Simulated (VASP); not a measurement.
OSZICAR of a VASP run on Ru16H:

OSZICAR:
```
...
DAV:   6    -0.143433712557E+03   -0.26015E-03   -0.37909E-03  3116   0.266E-01    0.157E-01
DAV:   7    -0.143433354036E+03    0.35852E-03   -0.16274E-03  3060   0.187E-01    0.342E-02
DAV:   8    -0.143433345352E+03    0.86838E-05   -0.15797E-04  3020   0.508E-02    0.202E-02
DAV:   9    -0.143433337547E+03    0.78049E-05   -0.41857E-05  1660   0.270E-02
   3 F= -.14343334E+03 E0= -.14343177E+03  d E =-.141607E+00
       N       E                     dE             d eps       ncg     rms          rms(c)
DAV:   1    -0.143466258687E+03   -0.32913E-01   -0.59276E+00  2002   0.722E+00    0.462E-01
DAV:   2    -0.143505474831E+03   -0.39216E-01   -0.26383E-01  2916   0.210E+00    0.143E+00
DAV:   3    -0.143489116334E+03    0.16358E-01   -0.30409E-01  3324   0.224E+00    0.110E+00
DAV:   4    -0.143472117352E+03    0.16999E-01   -0.78029E-02  3188   0.116E+00    0.283E-01
DAV:   5    -0.143471494323E+03    0.62303E-03   -0.66941E-03  2756   0.319E-01    0.181E-01
DAV:   6    -0.143471936496E+03   -0.44217E-03   -0.96149E-03  3004   0.430E-01    0.238E-01
DAV:   7    -0.143471136861E+03    0.79963E-03   -0.39941E-03  2956   0.276E-01    0.579E-02
DAV:   8    -0.143471118947E+03    0.17914E-04   -0.46416E-04  3156   0.903E-02    0.408E-02
DAV:   9    -0.143471105138E+03    0.13809E-04   -0.17700E-04  2908   0.542E-02    0.300E-02
DAV:  10    -0.143471094850E+03    0.10288E-04   -0.47500E-05  1836   0.324E-02    0.142E-02
DAV:  11    -0.143471095355E+03   -0.50487E-06   -0.13061E-05  1332   0.164E-02
   4 F= -.14347110E+03 E0= -.14346991E+03  d E =-.377578E-01
       N       E                     dE             d eps       ncg     rms          rms(c)
DAV:   1    -0.143485223168E+03   -0.14128E-01   -0.13485E+01  2002   0.109E+01    0.729E-01
DAV:   2    -0.143575875433E+03   -0.90652E-01   -0.61165E-01  2916   0.320E+00    0.216E+00
DAV:   3    -0.143536096338E+03    0.39779E-01   -0.68532E-01  3292   0.343E+00    0.162E+00
DAV:   4    -0.143498482385E+03    0.37614E-01   -0.17993E-01  3167   0.177E+00    0.447E-01
DAV:   5    -0.143496926732E+03    0.15557E-02   -0.16512E-02  2748   0.496E-01    0.275E-01
DAV:   6    -0.143498000750E+03   -0.10740E-02   -0.22510E-02  2988   0.647E-01    0.366E-01
DAV:   7    -0.143496118981E+03    0.18818E-02   -0.93967E-03  2972   0.418E-01    0.828E-02
DAV:   8    -0.143496083022E+03    0.35958E-04   -0.99738E-04  3148   0.135E-01    0.602E-02
DAV:   9    -0.143496052759E+03    0.30263E-04   -0.42109E-04  3084   0.823E-02    0.468E-02
DAV:  10    -0.143496030198E+03    0.22561E-04   -0.13206E-04  2764   0.477E-02    0.217E-02
DAV:  11    -0.143496028560E+03    0.16382E-05   -0.19018E-05  1364   0.214E-02
   5 F= -.14349603E+03 E0= -.14349550E+03  d E =-.626910E-01
       N       E                     dE             d eps       ncg     rms          rms(c)
DAV:   1    -0.143496128299E+03   -0.98101E-04   -0.15586E-01  2027   0.117E+00    0.808E-02
DAV:   2    -0.143497269512E+03   -0.11412E-02   -0.74646E-03  2948   0.348E-01    0.248E-01
DAV:   3    -0.143496696292E+03    0.57322E-03   -0.91507E-03  3308   0.375E-01    0.170E-01
DAV:   4    -0.143496291901E+03    0.40439E-03   -0.19460E-03  3172   0.184E-01    0.530E-02
DAV:   5    -0.143496275177E+03    0.16724E-04   -0.20463E-04  2791   0.553E-02    0.306E-02
DAV:   6    -0.143496292374E+03   -0.17197E-04   -0.27814E-04  2980   0.713E-02    0.413E-02
DAV:   7    -0.143496268201E+03    0.24173E-04   -0.11393E-04  2604   0.467E-02    0.783E-03
DAV:   8    -0.143496268444E+03   -0.24317E-06   -0.92977E-06  1252   0.152E-02
   6 F= -.14349627E+03 E0= -.14349582E+03  d E =-.629309E-01
       N       E                     dE             d eps       ncg     rms          rms(c)
DAV:   1    -0.143502850136E+03   -0.65819E-02   -0.43214E+00  2002   0.603E+00    0.316E-01
DAV:   2    -0.143514561588E+03   -0.11711E-01   -0.10194E-01  2740   0.129E+00    0.647E-01
DAV:   3    -0.143515336850E+03   -0.77526E-03   -0.88505E-02  3236   0.121E+00    0.702E-01
DAV:   4    -0.143508282893E+03    0.70540E-02   -0.38292E-02  3284   0.794E-01    0.226E-01
DAV:   5    -0.143507611886E+03    0.67101E-03   -0.32037E-03  2796   0.224E-01    0.111E-01
DAV:   6    -0.143507952920E+03   -0.34103E-03   -0.46776E-03  3044   0.302E-01    0.178E-01
DAV:   7    -0.143507501218E+03    0.45170E-03   -0.24870E-03  2996   0.223E-01    0.516E-02
DAV:   8    -0.143507481240E+03    0.19978E-04   -0.31005E-04  3212   0.711E-02    0.280E-02
DAV:   9    -0.143507470401E+03    0.10839E-04   -0.94485E-05  2540   0.380E-02    0.189E-02
DAV:  10    -0.143507465938E+03    0.44630E-05   -0.19689E-05  1364   0.223E-02
   7 F= -.14350747E+03 E0= -.14350731E+03  d E =-.111975E-01
       N       E                     dE             d eps       ncg     rms          rms(c)
DAV:   1    -0.143507755894E+03   -0.28549E-03   -0.41639E-01  2002   0.187E+00    0.100E-01
DAV:   2    -0.143509028537E+03   -0.12726E-02   -0.10643E-02  2788   0.416E-01    0.223E-01
DAV:   3    -0.143509016290E+03    0.12247E-04   -0.10157E-02  3220   0.401E-01    0.227E-01
DAV:   4    -0.143508276298E+03    0.73999E-03   -0.38726E-03  3228   0.253E-01    0.703E-02
DAV:   5    -0.143508219170E+03    0.57128E-04   -0.32700E-04  2788   0.712E-02    0.367E-02
DAV:   6    -0.143508252213E+03   -0.33043E-04   -0.47276E-04  3044   0.977E-02    0.543E-02
DAV:   7    -0.143508209202E+03    0.43011E-04   -0.23155E-04  2948   0.701E-02    0.158E-02
DAV:   8    -0.143508206932E+03    0.22696E-05   -0.21115E-05  1404   0.223E-02
   8 F= -.14350821E+03 E0= -.14350810E+03  d E =-.119385E-01
       N       E                     dE             d eps       ncg     rms          rms(c)
DAV:   1    -0.143510750874E+03   -0.25417E-02   -0.99230E-01  2002   0.298E+00    0.170E-01
DAV:   2    -0.143522409613E+03   -0.11659E-01   -0.67540E-02  3052   0.988E-01    0.814E-01
DAV:   3    -0.143512375646E+03    0.10034E-01   -0.53211E-02  3228   0.913E-01    0.189E-01
DAV:   4    -0.143512099942E+03    0.27570E-03   -0.45358E-03  3098   0.290E-01    0.125E-01
DAV:   5    -0.143511985127E+03    0.11481E-03   -0.15367E-03  2988   0.164E-01    0.885E-02
DAV:   6    -0.143511935204E+03    0.49923E-04   -0.14038E-03  3060   0.171E-01    0.675E-02
DAV:   7    -0.143511884420E+03    0.50784E-04   -0.41468E-04  3044   0.922E-02    0.344E-02
DAV:   8    -0.143511868515E+03    0.15906E-04   -0.81401E-05  2508   0.401E-02    0.133E-02
DAV:   9    -0.143511867191E+03    0.13238E-05   -0.18919E-05  1316   0.208E-02
   9 F= -.14351187E+03 E0= -.14351145E+03  d E =-.366026E-02
       N       E                     dE             d eps       ncg     rms          rms(c)
DAV:   1    -0.143512085898E+03   -0.21738E-03   -0.29467E-01  2002   0.162E+00    0.942E-02
DAV:   2    -0.143516100214E+03   -0.40143E-02   -0.22753E-02  3084   0.574E-01    0.482E-01
DAV:   3    -0.143512565052E+03    0.35352E-02   -0.18450E-02  3228   0.537E-01    0.105E-01
DAV:   4    -0.143512481852E+03    0.83199E-04   -0.14245E-03  3101   0.161E-01    0.677E-02
DAV:   5    -0.143512450869E+03    0.30983E-04   -0.45441E-04  2980   0.893E-02    0.491E-02
DAV:   6    -0.143512434506E+03    0.16363E-04   -0.41892E-04  3103   0.933E-02    0.365E-02
DAV:   7    -0.143512420825E+03    0.13681E-04   -0.12856E-04  2836   0.511E-02    0.200E-02
DAV:   8    -0.143512414625E+03    0.62004E-05   -0.21365E-05  1404   0.242E-02
  10 F= -.14351241E+03 E0= -.14351180E+03  d E =-.420769E-02
       N       E                     dE             d eps       ncg     rms          rms(c)
DAV:   1    -0.143513114553E+03   -0.69373E-03   -0.77328E-01  2002   0.263E+00    0.163E-01
DAV:   2    -0.143515775568E+03   -0.26610E-02   -0.20716E-02  2852   0.563E-01    0.329E-01
DAV:   3    -0.143515329477E+03    0.44609E-03   -0.22853E-02  3268   0.601E-01    0.303E-01
DAV:   4    -0.143514294939E+03    0.10345E-02   -0.68121E-03  3212   0.325E-01    0.153E-01
DAV:   5    -0.143513994501E+03    0.30044E-03   -0.15307E-03  2980   0.164E-01    0.558E-02
DAV:   6    -0.143514057713E+03   -0.63213E-04   -0.10049E-03  3100   0.135E-01    0.805E-02
DAV:   7    -0.143513963194E+03    0.94519E-04   -0.47599E-04  3044   0.979E-02    0.214E-02
DAV:   8    -0.143513958846E+03    0.43475E-05   -0.45443E-05  1916   0.313E-02
  11 F= -.14351396E+03 E0= -.14351332E+03  d E =-.154422E-02
       N       E                     dE             d eps       ncg     rms          rms(c)
DAV:   1    -0.143513956478E+03    0.67163E-05   -0.27693E-04  2112   0.514E-02    0.661E-03
DAV:   2    -0.143513958485E+03   -0.20068E-05   -0.16088E-05  1292   0.226E-02    0.115E-02
DAV:   3    -0.143513956435E+03    0.20495E-05   -0.74169E-06  1271   0.182E-02    0.354E-03
DAV:   4    -0.143513957772E+03   -0.13372E-05   -0.77262E-06  1245   0.117E-02
  12 F= -.14351396E+03 E0= -.14351331E+03  d E =-.154315E-02
       N       E                     dE             d eps       ncg     rms          rms(c)
DAV:   1    -0.143514087706E+03   -0.13127E-03   -0.16360E-01  2002   0.120E+00    0.622E-02
DAV:   2    -0.143514423954E+03   -0.33625E-03   -0.32408E-03  2740   0.222E-01    0.983E-02
DAV:   3    -0.143514540969E+03   -0.11702E-03   -0.26208E-03  3284   0.205E-01    0.133E-01
DAV:   4    -0.143514308032E+03    0.23294E-03   -0.12128E-03  3212   0.135E-01    0.495E-02
DAV:   5    -0.143514284269E+03    0.23763E-04   -0.22020E-04  2908   0.580E-02    0.326E-02
DAV:   6    -0.143514283337E+03    0.93243E-06   -0.20318E-04  3036   0.654E-02    0.287E-02
DAV:   7    -0.143514272123E+03    0.11214E-04   -0.64249E-05  2236   0.394E-02    0.114E-02
DAV:   8    -0.143514270521E+03    0.16016E-05   -0.11120E-05  1268   0.172E-02
  13 F= -.14351427E+03 E0= -.14351351E+03  d E =-.312749E-03
```

### Question
Which electronic solver shows in the log?

### Answer
It is blocked Davidson (ALGO = Normal, or the opening steps of other solvers). The INCAR had ALGO = Normal.

### Question
Can the final energy be trusted as converged?

### Answer
The calculation finished and met its thresholds. It stopped with EDIFF = 1E-5, NELM = 100, NSW = 50 and EDIFFG = -0.03 after 13 ionic steps (PBE GGA, plane waves, VASP's PBE PAW potentials (set 64)).

The cell is a thin slab with vacuum, built from Ru (hcp): (001) face, H adsorbed. H started at a bridge site and stayed there. Small forces don't show that this site is a minimum: it may be a saddle between hollow sites, so the energy is converged for this geometry only.
